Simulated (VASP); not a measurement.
Method: r2SCAN meta-GGA, VASP's PBE PAW potentials (set 64) (plane waves; VASP).

A VASP calculation is set up with these files.

**INCAR**
```
SYSTEM = SrTe
PREC = Accurate
ENCUT = 520
EDIFF = 1E-7
NELM = 100
ALGO = Normal
LREAL = .FALSE.
LASPH = .TRUE.
ISMEAR = 0
SIGMA = 0.05
METAGGA = R2SCAN
LMIXTAU = .TRUE.
LMAXMIX = 4
LWAVE = .FALSE.
LCHARG = .FALSE.
ISIF = 2
```

### KPOINTS
```
Automatic mesh
0
Gamma
7 7 7
0 0 0
```

File POSCAR:
```
SrTe
1
    0.0000000000     3.3558587580     3.3558587580
    3.3558587580     0.0000000000     3.3558587580
    3.3558587580     3.3558587580     0.0000000000
Sr Te
1 1
Direct
  0.0000000000   0.0000000000   0.0000000000
  0.5000000000   0.5000000000   0.5000000000
```

POTCAR, in this order: Sr_sv Te (PBE.64 set). Program: vasp_std.

The resulting files:

### OSZICAR
```
       N       E                     dE             d eps       ncg     rms          rms(c)
DAV:   1     0.397144746993E+02    0.39714E+02   -0.73078E+03   480   0.120E+03
DAV:   2    -0.433040109849E+02   -0.83018E+02   -0.78578E+02   584   0.218E+02
DAV:   3    -0.485212560653E+02   -0.52172E+01   -0.51499E+01   800   0.480E+01
DAV:   4    -0.486910373951E+02   -0.16978E+00   -0.16947E+00   692   0.794E+00
DAV:   5    -0.486950493074E+02   -0.40119E-02   -0.40110E-02   684   0.965E-01    0.128E+01
DAV:   6    -0.444868767234E+02    0.42082E+01   -0.19232E+00   684   0.891E+00    0.879E+00
DAV:   7    -0.453301550231E+02   -0.84328E+00   -0.85881E-01   668   0.948E+00    0.149E+00
DAV:   8    -0.453006202795E+02    0.29535E-01   -0.60599E-01   596   0.651E+00    0.251E+00
DAV:   9    -0.444500686330E+02    0.85055E+00   -0.21192E-01   500   0.484E+00    0.113E+00
DAV:  10    -0.445621454574E+02   -0.11208E+00   -0.31748E-02   592   0.181E+00    0.334E-01
DAV:  11    -0.445219299361E+02    0.40216E-01   -0.91446E-02   496   0.339E+00    0.870E-01
DAV:  12    -0.445497244023E+02   -0.27794E-01   -0.27405E-02   480   0.187E+00    0.368E-01
DAV:  13    -0.445872436106E+02   -0.37519E-01   -0.91130E-03   496   0.913E-01    0.278E-01
DAV:  14    -0.445967816684E+02   -0.95381E-02   -0.30656E-03   532   0.690E-01    0.766E-02
DAV:  15    -0.445968995597E+02   -0.11789E-03   -0.72860E-04   600   0.321E-01    0.768E-02
DAV:  16    -0.445969438456E+02   -0.44286E-04   -0.23538E-04   592   0.176E-01    0.114E-01
DAV:  17    -0.445970573561E+02   -0.11351E-03   -0.32627E-05   604   0.701E-02    0.803E-02
DAV:  18    -0.445971582972E+02   -0.10094E-03   -0.73696E-05   536   0.106E-01    0.387E-02
DAV:  19    -0.445971883594E+02   -0.30062E-04   -0.21066E-05   648   0.527E-02    0.212E-02
DAV:  20    -0.445971960520E+02   -0.76926E-05   -0.94995E-06   688   0.331E-02    0.509E-03
DAV:  21    -0.445971948497E+02    0.12023E-05   -0.24467E-06   588   0.203E-02    0.553E-03
DAV:  22    -0.445971969222E+02   -0.20725E-05   -0.11944E-06   568   0.129E-02    0.369E-03
DAV:  23    -0.445971966612E+02    0.26098E-06   -0.77511E-07   700   0.622E-03    0.115E-03
DAV:  24    -0.445971966560E+02    0.51850E-08   -0.44463E-08   388   0.268E-03
   1 F= -.44597197E+02 E0= -.44597197E+02  d E =-.676551E-24
```

### OUTCAR
```
------------------------ aborting loop because EDIFF is reached ----------------------------------------
  FORCE on cell =-STRESS in cart. coord.  units (eV):
  Direction    XX          YY          ZZ          XY          YZ          ZX
  --------------------------------------------------------------------------------------
  Total        0.0004544      0.0004544      0.0004544      0.0000000      0.0000000      0.0000000
  in kB        0.0096328      0.0096328      0.0096328      0.0000000      0.0000000      0.0000000
  external PRESSURE =       0.0096328 kB  Pullay stress =       0.0000000 kB
  volume of cell :       75.59
      direct lattice vectors                 reciprocal lattice vectors
     0.000000000  3.355858758  3.355858758    -0.148993160  0.148993160  0.148993160
     3.355858758  0.000000000  3.355858758     0.148993160 -0.148993160  0.148993160
     3.355858758  3.355858758  0.000000000     0.148993160  0.148993160 -0.148993160
 POSITION                                       TOTAL-FORCE (eV/Angst)
 -----------------------------------------------------------------------------------
      0.00000      0.00000      0.00000        -0.000000      0.000000     -0.000000
      3.35586      3.35586      3.35586         0.000000     -0.000000      0.000000
 -----------------------------------------------------------------------------------
    total drift:                                0.000000      0.000000      0.000000
  FREE ENERGIE OF THE ION-ELECTRON SYSTEM (eV)
  ---------------------------------------------------
  free  energy   TOTEN  =       -44.5971966560 eV

  energy  without entropy=      -44.5971966560  energy(sigma->0) =      -44.59719666
```
(Selected blocks of OUTCAR.)

The compound is SrTe in the rock salt structure. It was relaxed first.
